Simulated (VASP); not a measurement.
# Si (a cell with a defect) in VASP: single point with PBEsol

Aim: the single point of Si (a cell with a defect) with PBEsol.

All numbers are computed with VASP 6.6.1; they aren't measurements. Logs are shortened: lines on timing, memory, paths and dates and some standing lists are left out, and cuts for length are marked.

### Step 1. The cell of the first run

The cell holds a defect, 17 atoms: a = 7.679 Å, b = 7.679 Å, c = 7.679 Å, α = 60.00°, β = 60.00°, γ = 60.00°.

### Step 2. Single point, PBEsol

Input file INCAR:

```
SYSTEM = Si
PREC = Accurate ; ENCUT = 400
EDIFF = 1E-6 ; ISMEAR = -1
SIGMA = 0.02 ; LREAL = .False.
LASPH = .True. ; NELM = 120
ALGO = Normal ; ISIF = 2
LWAVE = .False. ; LCHARG = .False.
GGA = PS ; NBANDS = 48
GGA_COMPAT = .False.
```

Input file KPOINTS:

```
regular mesh
0
Gamma
  1 1 1
  0 0 0
```

Input file POSCAR:

```
Si
1.0
    0.0000000000      5.4300000000      5.4300000000
    5.4300000000      0.0000000000      5.4300000000
    5.4300000000      5.4300000000      0.0000000000
Si
17
Direct
   -0.0503023941      0.0383791897     -0.0097390424
    0.0637689687      0.1362393186      0.1452744936
   -0.0644559853      0.0431160221      0.5146335175
    0.1056762431      0.1384421731      0.6191322284
    0.0289067219      0.5063930939     -0.0282722836
    0.1377278085      0.6610523020      0.0869292818
    0.0776618785      0.5034933702      0.4527574586
    0.1349851750      0.6688881215      0.5957315838
    0.4506965930     -0.0319168508      0.0559096685
    0.5825745856      0.1320837937      0.1417305709
    0.4801459484     -0.0177446593      0.5194183241
    0.5656430018      0.1310315838      0.6640437385
    0.5037041436      0.5141630755     -0.0098472376
    0.6551780847      0.5950880295      0.1318390424
    0.5004792818      0.5123978821      0.5062231123
    0.6818835175      0.5941903315      0.6152562615
    0.4989693370      0.3325034070      0.3393851750
```

Potentials or basis: VASP PAW PBE potentials, release 64 (Si).

On the command line:

```console
$ cat potpaw_PBE.64/Si/POTCAR > POTCAR
$ mpirun -np 1 vasp_gam > vasp.out
```

OUTCAR:

```text
SYSTEM = Si
   PREC = Accurate
   ENCUT = 400
   EDIFF = 1E-6
   ISMEAR = -1
   LREAL = .False.
   LASPH = .True.
   NELM = 120
   ISIF = 2
   GGA = PS

 ion  position               nearest neighbor table
   1  0.950  0.038  0.990-   2 2.31  10 2.31   4 2.34   6 2.40
   2  0.064  0.136  0.145-   1 2.31   3 2.33   5 2.39   9 2.44
   3  0.936  0.043  0.515-   2 2.33  12 2.33   4 2.34   8 2.40
   4  0.106  0.138  0.619-   1 2.34   3 2.34  11 2.36   7 2.37
   5  0.029  0.506  0.972-  14 2.36   8 2.37   6 2.38   2 2.39
   6  0.138  0.661  0.087-  13 2.30   7 2.33   5 2.38   1 2.40
   7  0.078  0.503  0.453-   6 2.33   8 2.33   4 2.37  16 2.50  17 2.65
   8  0.135  0.669  0.596-  15 2.31   7 2.33   5 2.37   3 2.40
   9  0.451  0.968  0.056-  14 2.40  10 2.41   2 2.44  12 2.47
  10  0.583  0.132  0.142-   1 2.31  17 2.34  11 2.38   9 2.41  13 2.42
  11  0.480  0.982  0.519-   4 2.36  17 2.37  10 2.38  12 2.39  16 2.48
  12  0.566  0.131  0.664-   3 2.33  17 2.34  11 2.39  15 2.43   9 2.47
  13  0.504  0.514  0.990-   6 2.30  17 2.31  14 2.36  16 2.38  10 2.42
  14  0.655  0.595  0.132-  17 2.31   5 2.36  13 2.36  15 2.37   9 2.40
  15  0.500  0.512  0.506-   8 2.31  17 2.31  14 2.37  16 2.37  12 2.43
  16  0.682  0.594  0.615-  15 2.37  13 2.38  11 2.48   7 2.50
  17  0.499  0.333  0.339-  14 2.31  15 2.31  13 2.31  10 2.34  12 2.34  11 2.37   7 2.65

  LATTYP: Found a face centered cubic cell.
 ALAT       =    10.8600000000

  Lattice vectors:

 A1 = (   0.0000000000,   5.4300000000,   5.4300000000)
 A2 = (   5.4300000000,   0.0000000000,   5.4300000000)
 A3 = (   5.4300000000,   5.4300000000,   0.0000000000)

Analysis of symmetry for initial positions (statically):
=====================================================================
 Subroutine PRICEL returns:
 Original cell was already a primitive cell.

 Routine SETGRP: Setting up the symmetry group for a
 face centered cubic supercell.

 Subroutine GETGRP returns: Found  1 space group operations
 (whereof  1 operations were pure point group operations)
 out of a pool of 48 trial point group operations.

The static configuration has the point symmetry C_1 .

Analysis of symmetry for dynamics (positions and initial velocities):
=====================================================================
 Subroutine PRICEL returns:
 Original cell was already a primitive cell.

 Routine SETGRP: Setting up the symmetry group for a
 face centered cubic supercell.

 Subroutine GETGRP returns: Found  1 space group operations
 (whereof  1 operations were pure point group operations)
 out of a pool of 48 trial point group operations.

The dynamic configuration has the point symmetry C_1 .

 Subroutine INISYM returns: Found  1 space group operations
 (whereof  1 operations are pure point group operations),
 and found     1 'primitive' translations

----------------------------------------------------------------------------------------

                                     Primitive cell

  volume of cell :     320.2060

  direct lattice vectors                    reciprocal lattice vectors
     0.000000000  5.430000000  5.430000000    -0.092081031  0.092081031  0.092081031
     5.430000000  0.000000000  5.430000000     0.092081031 -0.092081031  0.092081031
     5.430000000  5.430000000  0.000000000     0.092081031  0.092081031 -0.092081031

  length of vectors
     7.679179644  7.679179644  7.679179644     0.159489025  0.159489025  0.159489025

  position of ions in fractional coordinates (direct lattice)
     0.949697606  0.038379190  0.990260958
     0.063768969  0.136239319  0.145274494
     0.935544015  0.043116022  0.514633518
     0.105676243  0.138442173  0.619132228
     0.028906722  0.506393094  0.971727716
     0.137727809  0.661052302  0.086929282
[... 9 lines left out ...]
     0.681883517  0.594190332  0.615256262
     0.498969337  0.332503407  0.339385175

  ion indices of the primitive-cell ions
   primitive index   ion index
                 1           1
                 2           2
                 3           3
                 4           4
                 5           5
                 6           6
[... 9 lines left out ...]
                16          16
                17          17

----------------------------------------------------------------------------------------

 KPOINTS: regular mesh

Automatic generation of k-mesh.
 Grid dimensions read from file:
 generate k-points for:    1    1    1

 Generating k-lattice:

  Cartesian coordinates                     Fractional coordinates (reciprocal lattice)
    -0.092081031  0.092081031  0.092081031     1.000000000  0.000000000  0.000000000
     0.092081031 -0.092081031  0.092081031     0.000000000  1.000000000  0.000000000
     0.092081031  0.092081031 -0.092081031     0.000000000  0.000000000  1.000000000

  Length of vectors
     0.159489025  0.159489025  0.159489025

  Shift w.r.t. Gamma in fractional coordinates (k-lattice)
     0.000000000  0.000000000  0.000000000

 Subroutine IBZKPT returns following result:
 ===========================================

 Found      1 irreducible k-points:

 Following reciprocal coordinates:
            Coordinates               Weight
  0.000000  0.000000  0.000000      1.000000
   k-points           NKPTS =      1   k-points in BZ     NKDIM =      1   number of bands    NBANDS=     48
   number of dos      NEDOS =    301   number of ions     NIONS =     17
   total plane-waves  NPLWV = 125000
   dimension x,y,z NGX =    50 NGY =   50 NGZ =   50
   dimension x,y,z NGXF=   100 NGYF=  100 NGZF=  100
   ions per type =              17
   NGX,Y,Z   is equivalent  to a cutoff of  10.82, 10.82, 10.82 a.u.
   NGXF,Y,Z  is equivalent  to a cutoff of  21.65, 21.65, 21.65 a.u.
 SYSTEM =  Si
   PREC   = accura    normal or accurate (medium, high low for compatibility)
   ISTART =      0    job   : 0-new  1-cont  2-samecut
   ICHARG =      2    charge: 1-file 2-atom 10-const
   ISPIN  =      1    spin polarized calculation?
   LNONCOLLINEAR =      F non collinear calculations
   LSORBIT =      F    spin-orbit coupling
   LASPH  =      T    aspherical Exc in radial PAW
   ENCUT  =  400.0 eV  29.40 Ry    5.42 a.u.  12.52 12.52 12.52*2*pi/ulx,y,z
   NELM   =    120;   NELMIN=  2; NELMDL= -5     # of ELM steps
   EDIFF  = 0.1E-05   stopping-criterion for ELM
   LREAL  =      F    real-space projection
   EDIFFG = 0.1E-04   stopping-criterion for IOM
   NSW    =      0    number of steps for IOM
   IBRION =     -1    ionic relax: 0-MD 1-quasi-New 2-CG
   NFREE  =      0    steps in history (QN), initial steepest desc. (CG)
   ISIF   =      2    stress and relaxation
   ISYM   =      2    0-nonsym 1-usesym 2-fastsym
   POTIM  = 0.5000    time-step for ionic-motion
   TEBEG  =    0.0;   TEEND  =   0.0 temperature during run
   PSTRESS=    0.0 pullay stress
   NELECT =      68.0000    total number of electrons
   NUPDOWN=      -1.0000    fix difference up-down
   EMIN   =  10.00;   EMAX   =-10.00  energy-range for DOS
   EFERMI =   0.00;   METHOD = LEGACY
   ISMEAR =    -1;   SIGMA  =   0.02  broadening in eV -4-tet -1-fermi 0-gaus
   EFERMI_NEDOS =   21; number of points for ismear=-14 and -15
   IALGO  =     38    algorithm
   IMIX   =      4    mixing-type and parameters
     AMIX     =   0.40;   BMIX     =  1.00
     AMIX_MAG =   1.60;   BMIX_MAG =  1.00
  volume/ion in A,a.u.               =      18.84       127.11
  Fermi-wavevector in a.u.,A,eV,Ry     =   0.976715  1.845724 12.979587  0.953973
  Thomas-Fermi vector in A             =   2.107356
   LORBIT       =      0    0 simple, 1 ext, 2 COOP (PROOUT), +10 PAW based schemes
   GGA     = PS    functional components
   LHFCALC =     F    Hartree Fock is set to
   AEXX    =    0.0000 exact exchange contribution
   IVDW    =     0    specifies the selected vdW correction
   LEPSILON=     F    determine dielectric tensor
   LRPA    =     F    only Hartree local field effects (RPA)
 non-spin polarized calculation
  energy-cutoff  :      400.00
  volume of cell :      320.21
 maximum number of plane-waves:      2909
 NGX is ok and might be reduce to    50
   NGX = 25   NGY = 25   NGZ = 25

 number of electron      67.9999999 magnetization

 Free energy of the ion-electron system (eV)
  ---------------------------------------------------
  ext. energy  EPLUGINS =         0.00000000
  ---------------------------------------------------
  free energy    TOTEN  =       -78.43100005 eV

  energy without entropy =      -78.43080295  energy(sigma->0) =      -78.43090150

 E-fermi :   6.5476     XC(G=0):  -9.7719

 val. band max:        6.3829447504   @ k =   0.0000   0.0000   0.0000
 cond. band min:       6.7126025655   @ k =   0.0000   0.0000   0.0000
 fundamental gap:      0.3296578151
 Fermi energy:         6.5476072835

 k-point     1 :       0.0000    0.0000    0.0000
  band No.  band energies     occupation
      1      -6.3325      2.00000
      2      -3.8510      2.00000
      3      -3.7387      2.00000
      4      -3.6769      2.00000
      5      -3.1303      2.00000
      6      -2.3707      2.00000
[... 38 lines left out ...]
     45       8.6363      0.00000
     46       8.9259      0.00000
 [bands above 46 left out]

------------------------ aborting loop because EDIFF is reached ----------------------------------------

  FORCE on cell =-STRESS in cart. coord.  units (eV):
  Direction    XX          YY          ZZ          XY          YZ          ZX
  --------------------------------------------------------------------------------------
  -------------------------------------------------------------------------------------
  Total       14.5699762     13.0225729     11.1592857      2.3344810      3.1412767     -1.5951362
  in kB       72.9020835     65.1595229     55.8364111     11.6807692     15.7176382     -7.9813959
  external PRESSURE =      64.6326725 kB  Pullay stress =       0.0000000 kB

 VOLUME and BASIS-vectors are now :
 -----------------------------------------------------------------------------
  energy-cutoff  :      400.00
  volume of cell :      320.21
      direct lattice vectors                 reciprocal lattice vectors
     0.000000000  5.430000000  5.430000000    -0.092081031  0.092081031  0.092081031
     5.430000000  0.000000000  5.430000000     0.092081031 -0.092081031  0.092081031
     5.430000000  5.430000000  0.000000000     0.092081031  0.092081031 -0.092081031

 POSITION                                       TOTAL-FORCE (eV/Angst)
 -----------------------------------------------------------------------------------
      5.58552     10.53397      5.36526        -0.075476     -0.033203     -0.038009
      1.52862      1.13511      1.08605         0.180984     -0.271659      0.229928
      3.02858      7.87446      5.31412         0.069705      0.041252      0.009533
      4.11363      3.93571      1.32556        -0.051045      0.005778      0.073611
      8.02620      5.43344      2.90668        -0.105389      0.075866     -0.201568
      4.06154      1.21989      4.33738         0.023655      0.048885      0.005906
[... 9 lines left out ...]
      6.56729      7.04347      6.92908        -0.061543     -0.033526      0.086176
      3.64836      4.55227      4.51490        -0.345544      0.307446      0.076693
 -----------------------------------------------------------------------------------
    total drift:                               -0.000108      0.000052      0.000022

  FREE ENERGIE OF THE ION-ELECTRON SYSTEM (eV)
  ---------------------------------------------------
  free  energy   TOTEN  =       -78.4310000521 eV

  energy  without entropy=      -78.4308029450  energy(sigma->0) =      -78.43090150
```

It took 38 s on 1 thread of Intel Xeon 8481C, shared host; peak memory 0.3 GiB.

What came out:

```
Free energy   : -78.4310 eV
Pressure      : 6.5 GPa
Largest force : 0.469 eV/Å
```

Forces in eV/Å, atoms in the order of the input:
```
Si  -0.075 -0.033 -0.038
Si   0.181 -0.272  0.230
Si   0.070  0.041  0.010
Si  -0.051  0.006  0.074
Si  -0.105  0.076 -0.202
Si   0.024  0.049  0.006
Si  -0.044  0.030 -0.023
Si  -0.081 -0.040  0.085
Si  -0.009  0.164 -0.106
Si   0.227  0.079  0.098
Si   0.074 -0.080 -0.095
Si  -0.071 -0.260  0.106
Si   0.150  0.016 -0.123
Si   0.056  0.048 -0.077
Si   0.062 -0.098 -0.107
Si  -0.062 -0.034  0.086
Si  -0.346  0.307  0.077
```

Stress tensor (GPa, compression positive):
```
 7.29  1.17 -0.80
 1.17  6.52  1.57
-0.80  1.57  5.58
```

Caveat: the k points lie up to 1.00 Å⁻¹ apart, too coarse for converged energies, forces and pressures; the PAW data sets were made with another functional, which shifts forces and pressure a little.
